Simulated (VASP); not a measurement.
Energy against volume of NbC (rock salt). Method: PBE GGA with D3 dispersion (zero damping), VASP's PBE PAW potentials (set 64) (plane waves; VASP). Settings: 520 eV cut-off, 14×14×14 Γ-centred mesh, first-order Methfessel-Paxton smearing of 0.10 eV, potentials Nb_sv C.

```
V (Å³/atom)  E (eV/atom)
-----------  -----------
10.406         -10.54950
10.738         -10.58296
11.071         -10.59356
11.403         -10.58462
```

Fit these four points and predict the energy of the run at 11.735 Å³/atom.

A cubic in V^(−2/3), the third-order Birch-Murnaghan form, passes through the four points with V0 = 11.08 Å³/atom and B0 = 312 GPa, and gives -10.5591 eV/atom there. The run gave -10.5589 eV/atom, +0.1 meV/atom from the fit; all five points give B0 = 313 GPa.

The compound is NbC in the rock salt structure. It was relaxed first.
